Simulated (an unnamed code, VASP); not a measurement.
# SnCl2 in two plane-wave programs, part 2 of 2

One calculation is typed for both programs; each brings its own data sets. How far apart do they land? The cell is taken from a series of runs on this material, whose earlier steps may have relaxed, scaled, displaced or heated it; both programs get it as it stands.

VASP 6.6.1 and the unnamed code.

So far: Set-up; VASP: zone-centre phonons, LDA.

**3. The unnamed code: zone-centre phonons, LDA**

Level of this step: the unnamed code beside VASP: Kohn-Sham DFT, plane waves, LDA (unnamed code).

The unnamed code runs on its default PAW (the set named soft_2) files.

The same cell, functional (in two slightly different forms) and mesh now go to the unnamed code, which takes its cutoff from its data sets.

File input.yaml:

```yaml
crystal:
  lattice:
    - [4.1358248817, 0.0, 0.0]
    - [-2.0679124409, 3.5817294132, 0.0]
    - [0.0, 0.0, 29.2]
  atoms:
    - { symbol: Sn, position: [0.0, 0.0, 0.3424657534] }
    - { symbol: Cl, position: [0.3333333333, 0.6666666667, 0.3934246581] }
    - { symbol: Cl, position: [0.6666666667, 0.3333333333, 0.2915068488] }
  periodic: [true, true, false]
kpoints:
  mp_grid: { grid: [9, 9, 1] }
hamiltonian:
  xc: lda
scf:
  occupations: { method: fixed }
output:
  eigenvalues: true
phonons:
  method: dfpt
  qmesh: [3, 3, 1]
  temperatures: { t_max: 1000, t_step: 50 }
  qpath:
    path:
      - [0.0, 0.0, 0.0]
      - [0.5, 0.0, 0.0]
      - [0.33333333, 0.33333333, 0.0]
      - [0.0, 0.0, 0.0]
    npoints: 10
  isolated: true
  non_analytic_term:
    high_frequency_dielectric_tensor: [[1.7995, 0.0, 0.0], [0.0, 1.7995, 0.0], [0.0, 0.0, 1.1424]]
    born_effective_charges:
      - { species: Sn, tensor: [[4.2069, 0.0, 0.0], [0.0, 4.2069, 0.0], [0.0, 0.0, 0.485]] }
      - { species: Cl, tensor: [[-2.1035, 0.0, 0.0], [0.0, -2.1035, 0.0], [0.0, 0.0, -0.2425]] }
      - { species: Cl, tensor: [[-2.1035, 0.0, 0.0], [0.0, -2.1035, 0.0], [0.0, 0.0, -0.2425]] }
    source: "zone-centre run at this cell"
```

Run with:

```console
$ dft run input.yaml --threads 8 --pin off --max-ram 14336MiB --backend cpu --events-out ev --progress --plain --runs-dir out
```

Numbers of over 12 decimals in the logs are rounded to 6 here.

The log of the run:

```text
Warning: phonons: the dynamical matrix that this run interpolates holds no multipole term above the dipole-dipole one, and a site of this crystal is no centre of inversion, so its interpolated transverse optical and acoustic branches and sound speeds can stay off near Gamma, and the density of states and the thermodynamics with them. What a run solves at a wave vector of phonons.qpoints, Gamma apart, where the deck admits one, is free of this, and under fd what a larger phonons.supercell samples
Warning: crystal.symmetry: narrowed to the stabiliser of the run's FFT grids — unitary ops 12 → 6. A phonons.method: dfpt run fills in the rows of the dynamical matrix that it does not solve by its symmetry operations, which is exact only for operations that map its FFT grids onto themselves: filled in by any other, the frequencies could depend on the order in which like atoms are typed, or, by more than the grids' own error, on where the crystal sits among the grids' points. Excluded: 6 operations. The run can therefore solve more perturbations, solve them on more k-points, or both, and cost more. [rest of the remark cut]
Engine: dft, x86_64-unknown-linux-gnu
Pseudopotentials: kind: paw
Pseudopotential: Sn, paw, valence charge 14, recommended cutoff 420 eV (normal), Sn.paw
Pseudopotential: Cl, paw, valence charge 7, recommended cutoff 420 eV (normal), Cl.paw
Functional definition: SPW92
  exchange = slater_x
  correlation = pw_c
Crystal: 3 atoms, lattice volume = 432.551 Å³
Basis set: ecut = 420 eV, 8305 PW (Γ), exchange–correlation on 60×60×400 points (8 copies of the dense FFT grid, shifted against one another)
Bands: 18, of which v1, the nominal top of the filled ones, is band 14 counted from 1 (13 counted from 0)
Symmetry: 12 space group operations
k-points: 12 of 81 (irreducible under 6 space group operations, time reversal used)
Non-local potential: Sn, projectors of the file, l = 0: 2, l = 1: 2, l = 2: 2, l = 3: 2
Non-local potential: Cl, projectors of the file, l = 0: 2, l = 1: 2, l = 2: 2
PAW form: soft (Blöchl's): semilocal exchange-correlation on the pseudo side does not see the compensation charge
PAW frozen core: Sn, regenerated for the run's functional, and the local potential with it (the file was generated under x = pbe(κ = 0.804, μ = 0.219515), c = pbe(β = 0.066725))
PAW frozen core: Cl, regenerated for the run's functional, and the local potential with it (the file was generated under x = pbe(κ = 0.804, μ = 0.219515), c = pbe(β = 0.066725))
PAW one-centre angular grid: Sn, 590 points (default); XC on 64 Gauss nodes
PAW one-centre angular grid: Cl, 110 points (default); XC on 64 Gauss nodes
Initial density: superposition of atomic densities (neutral atoms: chi_scale 0, normalization atom), corrected by the library's trained network
Initial wavefunctions: pseudopotential atomic-orbital guess
Functional: x = slater, c = lda
SCF iter   1: F=—  HF=-7970.286213 eV  |F-HF|=—  |Δ(HF+E_count)|=         —  Δρ=2.82e-3  dr2=4.49e-2  ethr=1.77e-3  ⟨swp⟩=6.2  Hψ=1224  notcnv=0  defer=19
preconditioner: auto → none  [insulator: Δε(μ)=2.010 eV  Ē_g=10.172 eV  n_scr=16 (ndim 8)  ℏωp=7.6 eV  f_vac=0.779  ε∞_Penn≈1.6]
SCF iter   2: F=—  HF=-7970.273543 eV  |F-HF|=—  |Δ(HF+E_count)|=   1.27e-2  Δρ=1.41e-3  dr2=8.79e-3  ethr=1.60e-4  ⟨swp⟩=3.7  Hψ=498  notcnv=0  defer=23
SCF iter   3: F=—  HF=-7970.271104 eV  |F-HF|=—  |Δ(HF+E_count)|=   2.44e-3  Δρ=5.90e-4  dr2=1.02e-3  ethr=3.14e-5  ⟨swp⟩=3.8  Hψ=465  notcnv=0  defer=23
SCF iter   4: F=—  HF=-7970.270913 eV  |F-HF|=—  |Δ(HF+E_count)|=   1.91e-4  Δρ=1.78e-4  dr2=1.06e-4  ethr=3.63e-6  ⟨swp⟩=2.8  Hψ=408  notcnv=0  defer=23
SCF iter   5: F=—  HF=-7970.270905 eV  |F-HF|=—  |Δ(HF+E_count)|=   8.08e-6  Δρ=4.54e-5  dr2=4.05e-6  ethr=3.78e-7  ⟨swp⟩=2.9  Hψ=406  notcnv=0  defer=23
SCF iter   6: F=—  HF=-7970.270916 eV  |F-HF|=—  |Δ(HF+E_count)|=   1.04e-5  Δρ=7.63e-6  dr2=1.94e-7  ethr=1.45e-8  ⟨swp⟩=2.2  Hψ=428  notcnv=0  defer=23
SCF iter   7: F=—  HF=-7970.270892 eV  |F-HF|=—  |Δ(HF+E_count)|=   2.36e-5  Δρ=1.65e-6  dr2=9.67e-9  ethr=6.91e-10  ⟨swp⟩=2.9  Hψ=497  notcnv=0  defer=20
SCF iter   8: F=—  HF=-7970.270892 eV  |F-HF|=—  |Δ(HF+E_count)|=   1.70e-8  Δρ=4.68e-7  dr2=7.93e-10  ethr=3.45e-11  ⟨swp⟩=2.6  Hψ=457  notcnv=0  defer=19
SCF iter   9: F=-7970.270892 eV  HF=-7970.270892 eV  |F-HF|=2.46e-11  |Δ(HF+E_count)|=   1.25e-9  Δρ=4.61e-8  dr2=8.13e-12  ethr=1.00e-12  ⟨swp⟩=21.4  Hψ=2454  notcnv=0
SCF 1 converged in 9 iterations: F = -7970.270892 eV  dr2 = 8.13e-12
  greatest PAW one-centre occupation: 0.994 electrons in one spin orbital (limit 2), on the Sn atom at site 0 (counted from 0), in its partial waves of l = 2
NSCF: frozen V_eff on 12 k-points
NSCF: frozen V_eff on 25 k-points
DFPT response loops at q = (0, 0, 0) (fractional): preconditioner auto → none (the input reference at scf.mixing.eps_inf says where Resta's filter doesn't serve); β = 0.50; Broyden in place of MSR1
NSCF: frozen V_eff on 90 k-points
DFPT response loops at q = (0, 0.333333, 0) (fractional): mixed as the last ones told, above
NSCF: frozen V_eff on 90 k-points
DFPT response loops at q = (0.333333, 0.333333, 0) (fractional): mixed as the last ones told, above
SCF converged after 9 iterations
Free energy (F): -7970.270892 eV
Harris-Foulkes:  -7970.270892 eV  (|F-HF|=2.46e-11)
Internal energy: -7970.270892 eV  (E = F + TS)
E sigma→0 (E₀):  -7970.270892 eV
Fermi energy:    -6.711076 eV
--- Per-component energies (eV) ---
  E_band       = -490.688781
  E_kinetic    = 506.871537
  E_local      = -30042.790389  (includes V_loc(G=0)·N_el)
  E_nonlocal   = 31.634683
  E_hartree    = 14848.153520
  E_xc         = -591.186856
  E_vxc        = -341.329123  (∫ρ·V_xc dr)
  E_paw        = -5239.112821  (= ΣΔE_a)
  E_vpaw       = -341.382469  (= ΣTr[D̂ρ^β])
  E_aug_tail   = 0.000201  (compensation charges beyond the density's cutoff)
  E_ewald      = 12515.353352
  E_core_change = 0.805882  (= ΣΔE_core)
  E_smearing   = -0.000000  (= −TS)
  E_closure    = -0.000000  (closes the sum)
  Σ components = -7970.270892   (vs F -7970.270892, Δ=0.00e0)
--- Band table (eV; the first three rows and the last of 12) ---
  k-point 0: bands = [... 10 lower, -8.9254, -8.9254, -8.7814, -7.5433, -4.6120, -2.7187, -2.7187, -0.5107]
  k-point 1: bands = [... 10 lower, -9.0545, -8.8418, -8.7682, -7.3000, -4.2793, -2.9040, -2.5935, -0.2998]
  k-point 2: bands = [... 10 lower, -9.3357, -8.8097, -8.7584, -7.0273, -3.7965, -2.8148, -2.3136, -0.0204]
  k-point 11: bands = [... 10 lower, -10.0588, -8.8324, -8.8324, -6.7111, -2.3762, -2.3762, -2.0061, 0.9957]
--- Phonons (Γ-DFPT): 6 representative perturbations + reference (Σ response iterations 28) ---
  ASR residual: 1.514e-4 → 0.000e0 eV/Å²; symmetrization residual: 2.827e-5 eV/Å²
  The last average, over the group as it would stand without the narrowing to the FFT grids, took up to 1.084e-5 eV/Å² of the zone centre's force constants
  ASR residual per site (eV/Å²): 6.53e-5 1.51e-4 1.40e-4
  Γ frequencies (cm⁻¹): 0.00 0.00 0.00 70.86 70.86 152.99 152.99 176.92 211.89
--- Phonons (arbitrary-q DFPT): 3 irreducible q on the 3×3×1 mesh ---
  q = [0.0000, 0.0000, 0.0000] (star 1, of the zone-centre solve; hermiticity 7.72e-6, symmetrization 7.39e-11, taken by the last average 1.48e-6): -0.00 0.00 0.00 70.86 70.86 152.99 152.99 176.92 211.89
  q = [0.0000, 0.3333, 0.0000] (star 6, 9 solved perturbations on 45 of 81 k-point pairs; hermiticity 4.08e-6, symmetrization 1.17e-9, taken by the last average 1.30e-6): -37.25 32.68 47.48 67.30 80.04 143.00 164.80 177.81 203.33
  q = [0.3333, 0.3333, 0.0000] (star 2, 6 solved perturbations in 192 linear systems a pass and spin channel, the states on 45 of 81 k-point pairs; hermiticity 6.07e-6, symmetrization 1.81e-6, taken by the last average 1.94e-6): -74.30 58.85 72.27 72.27 108.55 108.55 163.29 163.29 189.24
  sum rule: each row above includes the acoustic sum rule's correction from the zone centre's row sums; it moved no ω² by more than (1.08 cm⁻¹)²
  mesh force constants: q→R imaginary residual 1.66e-16; ASR residual 1.514e-4 → 0.000e0 eV/Å²; symmetrization residual 3.553e-15 eV/Å²
  interpolated dispersion: 31 rows × 9 modes
  density of states and harmonic sums: on the 18×18×1 q-mesh, interpolated from the force constants of a 3×3×1 supercell (with the dipole–dipole term of supplied tensors)
  largest difference from the sums on the solved wave vectors: F 1.25e-1 eV, S 1.63e-4 and C_V 3.69e-5 eV/K
  zero-point energy: 0.058295 eV/cell   skipped modes (ω ≤ 0): 31, of them read as no rigid motion or as one in doubt: 28 (7.840e-1 modes/cell left out, lowest -85.65 cm⁻¹)   left out of the sums: 8.81e-2 of the cell's modes: C_V's classical limit lies that fraction below 3 k_B per atom; for a crystal, a wire or a layer, F and S can be off by more, and a phonons.interpolated_qmesh denser along its periods is the remedy for the sampling
```

The job ended after 52 s (8 threads of Intel Xeon 6975P-C (Granite Rapids), shared host; peak memory 1.7 GiB).

**4. Side by side**

Known differences besides the potentials themselves: fixed occupations in the unnamed code, narrow Gaussian smearing in VASP; the unnamed code cuts the interaction across the vacuum, VASP repeats the sheet without a dipole correction; VASP's run holds the zone centre alone; the cutoff is 420 eV in the unnamed code and 500 eV in VASP; VASP's log shows a relativistic correction to its local exchange, the unnamed code's none. Total energies have different zeros and are not compared.

The two programs side by side:

```
                  quantity  unnamed  VASP  difference
optical mode 1 to 2 (cm⁻¹)    70.9   74.1     -4.38 %
optical mode 3 to 4 (cm⁻¹)   153.0  154.4     -0.90 %
     optical mode 5 (cm⁻¹)   176.9  177.5     -0.30 %
     optical mode 6 (cm⁻¹)   211.9  211.2     +0.34 %
```

Modes are paired by rising frequency, not by their patterns, so a pair may set unlike modes beside each other; they are those without the splitting of longitudinal modes. Where the cell holds vacuum, a pressure given here is an average over it and none of the material.

**5. Outcome**

| Property | Result |
| --- | --- |
| r.m.s. difference of the optical zone-centre modes, each program's sorted by frequency (zone-centre phonons, LDA) | 2.1 cm⁻¹ |
| difference in optical mode 1 to 2 (zone-centre phonons, LDA) | -4.4 % |

**Reading.** The r.m.s. difference of the optical zone-centre modes, each program's sorted by frequency is 2.1 cm⁻¹ (zone-centre phonons, LDA). Among the rows given in per cent, the largest difference of the zone-centre phonons, LDA pair is in optical mode 1 to 2, -4.4 %. How closely two codes agree says nothing of how well the functional describes the real material.

[Lines on the potential files, build, host, timing and source positions are cut from VASP's logs without a mark.]

[Logs are printed without paths, hosts, clocks, repeated set-up lines and the standing remarks that a program may print on its own settings, such as how far it seeks lower states.]

[Hosts, paths, dates, database ids (printed as entryN), source tags and the programs' standing remarks are cut or masked in the printed files.]

[VASP runs that did not converge can be left out without a line of their own.]
